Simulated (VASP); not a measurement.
# Cd2TeS (P-4m2) in VASP: single point with PBE

Aim: the single point of Cd2TeS with PBE.

All numbers are computed with VASP 6.6.1; they aren't measurements. Logs are shortened: lines on timing, memory, paths and dates and some standing lists are left out, and cuts for length are marked.

## 1. The cell of the first run

It takes space group P-4m2 (No. 115, tetragonal). Conventional cell: a = 4.408 Å, b = 4.408 Å, c = 6.182 Å, α = 90.00°, β = 90.00°, γ = 90.00°. S (site symmetry -4m2) has 4 Cd at 2.59 Å within 3.4 Å. Within 3.4 Å of Cd (site symmetry 2mm) lie 2 S at 2.59 Å and 2 Te at 2.80 Å. Within 3.7 Å of Te (site symmetry -4m2) lie 4 Cd at 2.80 Å.

## 2. Single point, PBE

INCAR

```
SYSTEM = Cd2TeS
ALGO     = Normal         ! electronic algorithm
EDIFF    = 1E-6           ! SCF threshold, eV
ENCUT    = 500            ! plane-wave cutoff, eV
GGA      = PE             ! functional
GGA_COMPAT= .FALSE.      
ISIF     = 2              ! what is computed and relaxed
ISMEAR   = 0              ! smearing method
LASPH    = .TRUE.         ! aspherical terms in the spheres
LCHARG   = .FALSE.        ! write CHGCAR
LREAL    = .FALSE.        ! projectors in reciprocal space
LWAVE    = .FALSE.        ! write WAVECAR
NBANDS   = 26             ! bands
NELM     = 120            ! most SCF steps
PREC     = Accurate       ! precision mode
SIGMA    = 0.01           ! smearing width, eV
```

KPOINTS

```
k-points
0
G
  4 4 4
  0 0 0
```

POSCAR

```
Cd2TeS
1.0
    4.4080207399      0.0000000000      0.0000000000
    0.0000000000      4.4080207399      0.0000000000
    0.0000000000      0.0000000000      6.1822293682
S Cd Te
1 2 1
Direct
    0.0000000000      0.0000000000      0.0000000000
    0.0000000000      0.5000000000      0.7800194855
    0.5000000000      0.0000000000      0.2199805145
    0.5000000000      0.5000000000      0.5000000000
```

Potentials or basis: VASP PAW PBE potentials, release 64 (S, Cd, Te).

Run with:

```
$ cat potpaw_PBE.64/S/POTCAR potpaw_PBE.64/Cd/POTCAR potpaw_PBE.64/Te/POTCAR > POTCAR
$ mpirun -np 1 vasp_std > vasp.out
```

OUTCAR:

```text
SYSTEM = Cd2TeS
   EDIFF = 1E-6
   ENCUT = 500
   GGA = PE
   ISIF = 2
   ISMEAR = 0
   LASPH = .TRUE.
   LREAL = .FALSE.
   NELM = 120
   PREC = Accurate

 ion  position               nearest neighbor table
   1  0.000  0.000  0.000-   2 2.59   3 2.59   2 2.59   3 2.59
   2  0.000  0.500  0.780-   1 2.59   1 2.59   4 2.80   4 2.80
   3  0.500  0.000  0.220-   1 2.59   1 2.59   4 2.80   4 2.80
   4  0.500  0.500  0.500-   2 2.80   3 2.80   3 2.80   2 2.80

  LATTYP: Found a simple tetragonal cell.
 ALAT       =     4.4080207399
 C/A-ratio  =     1.4024955264

  Lattice vectors:

 A1 = (   4.4080207399,   0.0000000000,   0.0000000000)
 A2 = (   0.0000000000,   4.4080207399,   0.0000000000)
 A3 = (   0.0000000000,   0.0000000000,   6.1822293682)

Analysis of symmetry for initial positions (statically):
=====================================================================
 Subroutine PRICEL returns:
 Original cell was already a primitive cell.

 Routine SETGRP: Setting up the symmetry group for a
 simple tetragonal supercell.

 Subroutine GETGRP returns: Found  8 space group operations
 (whereof  8 operations were pure point group operations)
 out of a pool of 16 trial point group operations.

The static configuration has the point symmetry D_2d.

Analysis of symmetry for dynamics (positions and initial velocities):
=====================================================================
 Subroutine PRICEL returns:
 Original cell was already a primitive cell.

 Routine SETGRP: Setting up the symmetry group for a
 simple tetragonal supercell.

 Subroutine GETGRP returns: Found  8 space group operations
 (whereof  8 operations were pure point group operations)
 out of a pool of 16 trial point group operations.

The dynamic configuration has the point symmetry D_2d.

 Subroutine INISYM returns: Found  8 space group operations
 (whereof  8 operations are pure point group operations),
 and found     1 'primitive' translations

----------------------------------------------------------------------------------------

                                     Primitive cell

  volume of cell :     120.1247

  direct lattice vectors                    reciprocal lattice vectors
     4.408020740  0.000000000  0.000000000     0.226859187  0.000000000  0.000000000
     0.000000000  4.408020740  0.000000000     0.000000000  0.226859187  0.000000000
     0.000000000  0.000000000  6.182229368     0.000000000  0.000000000  0.161753947

  length of vectors
     4.408020740  4.408020740  6.182229368     0.226859187  0.226859187  0.161753947

  position of ions in fractional coordinates (direct lattice)
     0.000000000  0.000000000  0.000000000
     0.000000000  0.500000000  0.780019485
     0.500000000  0.000000000  0.219980515
     0.500000000  0.500000000  0.500000000

  ion indices of the primitive-cell ions
   primitive index   ion index
                 1           1
                 2           2
                 3           3
                 4           4

----------------------------------------------------------------------------------------

 KPOINTS: k-points

Automatic generation of k-mesh.
 Grid dimensions read from file:
 generate k-points for:    4    4    4

 Generating k-lattice:

  Cartesian coordinates                     Fractional coordinates (reciprocal lattice)
     0.056714797  0.000000000  0.000000000     0.250000000  0.000000000  0.000000000
     0.000000000  0.056714797  0.000000000     0.000000000  0.250000000  0.000000000
     0.000000000  0.000000000  0.040438487     0.000000000  0.000000000  0.250000000

  Length of vectors
     0.056714797  0.056714797  0.040438487

  Shift w.r.t. Gamma in fractional coordinates (k-lattice)
     0.000000000  0.000000000  0.000000000

 Subroutine IBZKPT returns following result:
 ===========================================

 Found     18 irreducible k-points:

 Following reciprocal coordinates:
            Coordinates               Weight
  0.000000  0.000000  0.000000      1.000000
  0.250000  0.000000  0.000000      4.000000
  0.500000  0.000000  0.000000      2.000000
  0.250000  0.250000  0.000000      4.000000
  0.500000  0.250000  0.000000      4.000000
  0.500000  0.500000  0.000000      1.000000
[... 10 lines left out ...]
  0.500000  0.250000  0.500000      4.000000
  0.500000  0.500000  0.500000      1.000000
   k-points           NKPTS =     18   k-points in BZ     NKDIM =     18   number of bands    NBANDS=     26
   number of dos      NEDOS =    301   number of ions     NIONS =      4
   total plane-waves  NPLWV =  49152
   dimension x,y,z NGX =    32 NGY =   32 NGZ =   48
   dimension x,y,z NGXF=    64 NGYF=   64 NGZF=   96
   ions per type =               1   2   1
   NGX,Y,Z   is equivalent  to a cutoff of  12.07, 12.07, 12.91 a.u.
   NGXF,Y,Z  is equivalent  to a cutoff of  24.14, 24.14, 25.82 a.u.
 SYSTEM =  Cd2TeS
   PREC   = accura    normal or accurate (medium, high low for compatibility)
   ISTART =      0    job   : 0-new  1-cont  2-samecut
   ICHARG =      2    charge: 1-file 2-atom 10-const
   ISPIN  =      1    spin polarized calculation?
   LNONCOLLINEAR =      F non collinear calculations
   LSORBIT =      F    spin-orbit coupling
   LASPH  =      T    aspherical Exc in radial PAW
   ENCUT  =  500.0 eV  36.75 Ry    6.06 a.u.   8.04  8.04 11.27*2*pi/ulx,y,z
   NELM   =    120;   NELMIN=  2; NELMDL= -5     # of ELM steps
   EDIFF  = 0.1E-05   stopping-criterion for ELM
   LREAL  =      F    real-space projection
[... 7 lines left out ...]
   TEBEG  =    0.0;   TEEND  =   0.0 temperature during run
   PSTRESS=    0.0 pullay stress
   NELECT =      36.0000    total number of electrons
   NUPDOWN=      -1.0000    fix difference up-down
   EMIN   =  10.00;   EMAX   =-10.00  energy-range for DOS
   EFERMI =   0.00;   METHOD = LEGACY
   ISMEAR =     0;   SIGMA  =   0.01  broadening in eV -4-tet -1-fermi 0-gaus
   EFERMI_NEDOS =   21; number of points for ismear=-14 and -15
   IALGO  =     38    algorithm
   IMIX   =      4    mixing-type and parameters
     AMIX     =   0.40;   BMIX     =  1.00
     AMIX_MAG =   1.60;   BMIX_MAG =  1.00
  volume/ion in A,a.u.               =      30.03       202.66
  Fermi-wavevector in a.u.,A,eV,Ry     =   1.095548  2.070286 16.330068  1.200226
  Thomas-Fermi vector in A             =   2.231874
   LORBIT       =      0    0 simple, 1 ext, 2 COOP (PROOUT), +10 PAW based schemes
   GGA     = PE    functional components
   LHFCALC =     F    Hartree Fock is set to
   AEXX    =    0.0000 exact exchange contribution
   IVDW    =     0    specifies the selected vdW correction
   LEPSILON=     F    determine dielectric tensor
   LRPA    =     F    only Hartree local field effects (RPA)
 non-spin polarized calculation
 Gauss-broadening in eV      SIGMA  =   0.01
  energy-cutoff  :      500.00
  volume of cell :      120.12
 maximum number of plane-waves:      3080
   NGX = 17   NGY = 17   NGZ = 23

 number of electron      35.9999985 magnetization

 Free energy of the ion-electron system (eV)
  ---------------------------------------------------
  ext. energy  EPLUGINS =         0.00000000
  ---------------------------------------------------
  free energy    TOTEN  =       -10.75670751 eV

  energy without entropy =      -10.75670751  energy(sigma->0) =      -10.75670751

 E-fermi :   1.9718     XC(G=0):  -8.7420

 val. band max:        1.8777370085   @ k =   0.0000   0.0000   0.0000
 cond. band min:       2.3658762512   @ k =   0.0000   0.0000   0.0000
 fundamental gap:      0.4881392427
 Fermi energy:         1.9718092928

 k-point     1 :       0.0000    0.0000    0.0000
  band No.  band energies     occupation
      1     -10.5012      2.00000
      2      -8.8138      2.00000
      3      -6.2625      2.00000
      4      -6.2625      2.00000
      5      -6.2449      2.00000
      6      -6.0947      2.00000
[... 18 lines left out ...]
     25      10.5582      0.00000
     26      10.6383      0.00000

 k-point     2 :       0.2500    0.0000    0.0000
  band No.  band energies     occupation
      1     -10.4296      2.00000
      2      -8.7480      2.00000
      3      -6.2357      2.00000
      4      -6.2026      2.00000
      5      -6.1407      2.00000
      6      -6.1113      2.00000
[... 18 lines left out ...]
     25       9.7284      0.00000
     26       9.7902      0.00000

 k-point     3 :       0.5000    0.0000    0.0000
  band No.  band energies     occupation
      1     -10.3573      2.00000
      2      -8.6785      2.00000
      3      -6.1907      2.00000
      4      -6.1757      2.00000
      5      -6.1311      2.00000
      6      -6.1170      2.00000
[... 18 lines left out ...]
     25       8.5673      0.00000
     26       8.5925      0.00000

 k-point     4 :       0.2500    0.2500    0.0000
  band No.  band energies     occupation
      1     -10.3672      2.00000
      2      -8.6770      2.00000
      3      -6.1700      2.00000
      4      -6.1552      2.00000
      5      -6.1347      2.00000
      6      -6.0800      2.00000
[... 18 lines left out ...]
     25       9.0115      0.00000
     26       9.3412      0.00000

 k-point     5 :       0.5000    0.2500    0.0000
  band No.  band energies     occupation
      1     -10.3044      2.00000
      2      -8.6044      2.00000
      3      -6.1509      2.00000
      4      -6.1301      2.00000
      5      -6.0959      2.00000
      6      -6.0641      2.00000
[... 18 lines left out ...]
     25       9.6502      0.00000
     26      10.0642      0.00000

 k-point     6 :       0.5000    0.5000    0.0000
  band No.  band energies     occupation
      1     -10.2510      2.00000
      2      -8.5312      2.00000
      3      -6.1031      2.00000
      4      -6.1031      2.00000
      5      -6.0802      2.00000
      6      -6.0276      2.00000
[... 253 lines left out ...]
 k-point    15 :       0.5000    0.0000    0.5000
  band No.  band energies     occupation
      1     -10.3547      2.00000
      2      -8.6759      2.00000
      3      -6.2065      2.00000
      4      -6.1925      2.00000
      5      -6.1649      2.00000
      6      -6.1403      2.00000
[... 18 lines left out ...]
     25       8.2586      0.00000
     26       9.6575      0.00000

 k-point    16 :       0.2500    0.2500    0.5000
  band No.  band energies     occupation
      1     -10.3572      2.00000
      2      -8.6784      2.00000
      3      -6.1930      2.00000
      4      -6.1742      2.00000
      5      -6.1545      2.00000
      6      -6.0984      2.00000
[... 18 lines left out ...]
     25       8.4649      0.00000
     26       8.6027      0.00000

 k-point    17 :       0.5000    0.2500    0.5000
  band No.  band energies     occupation
      1     -10.3031      2.00000
      2      -8.6057      2.00000
      3      -6.1780      2.00000
      4      -6.1680      2.00000
      5      -6.1357      2.00000
      6      -6.0742      2.00000
[... 18 lines left out ...]
     25       9.2559      0.00000
     26       9.5792      0.00000

 k-point    18 :       0.5000    0.5000    0.5000
  band No.  band energies     occupation
      1     -10.2513      2.00000
      2      -8.5365      2.00000
      3      -6.1645      2.00000
      4      -6.1115      2.00000
      5      -6.1115      2.00000
      6      -6.0137      2.00000
[... 18 lines left out ...]
     25       9.1507      0.00000
     26       9.1507      0.00000

------------------------ aborting loop because EDIFF is reached ----------------------------------------

  FORCE on cell =-STRESS in cart. coord.  units (eV):
  Direction    XX          YY          ZZ          XY          YZ          ZX
  --------------------------------------------------------------------------------------
  -------------------------------------------------------------------------------------
  Total        1.1415524      1.1415524      1.0119178      0.0000000      0.0000000      0.0000000
  in kB       15.2255871     15.2255871     13.4965708      0.0000000      0.0000000      0.0000000
  external PRESSURE =      14.6492483 kB  Pullay stress =       0.0000000 kB

 VOLUME and BASIS-vectors are now :
 -----------------------------------------------------------------------------
  energy-cutoff  :      500.00
  volume of cell :      120.12
      direct lattice vectors                 reciprocal lattice vectors
     4.408020740  0.000000000  0.000000000     0.226859187  0.000000000  0.000000000
     0.000000000  4.408020740  0.000000000     0.000000000  0.226859187  0.000000000
     0.000000000  0.000000000  6.182229368     0.000000000  0.000000000  0.161753947

 POSITION                                       TOTAL-FORCE (eV/Angst)
 -----------------------------------------------------------------------------------
      0.00000      0.00000      0.00000        -0.000000     -0.000000     -0.000000
      0.00000      2.20401      4.82226         0.000000     -0.000000     -0.023831
      2.20401      0.00000      1.35997        -0.000000     -0.000000      0.023831
      2.20401      2.20401      3.09111        -0.000000      0.000000     -0.000000
 -----------------------------------------------------------------------------------
    total drift:                                0.000000      0.000000      0.000000

  FREE ENERGIE OF THE ION-ELECTRON SYSTEM (eV)
  ---------------------------------------------------
  free  energy   TOTEN  =       -10.7567075125 eV

  energy  without entropy=      -10.7567075125  energy(sigma->0) =      -10.75670751
```

Run time: 27 s. Hardware: 1 thread of AMD EPYC 9R45 (Zen 5), shared host; peak memory 0.2 GiB.

What came out:

```
Free energy            : -10.7567 eV
Pressure               : 1.5 GPa
Largest force          : 0.024 eV/Å
Band gap on the k mesh : 0.49 eV
```

Forces in eV/Å, atoms in the order of the input:
```
S    0.000  0.000  0.000
Cd   0.000  0.000 -0.024
Cd   0.000  0.000  0.024
Te   0.000  0.000  0.000
```

Caveat: spin-orbit coupling is left out, which moves the levels of the heavy elements.
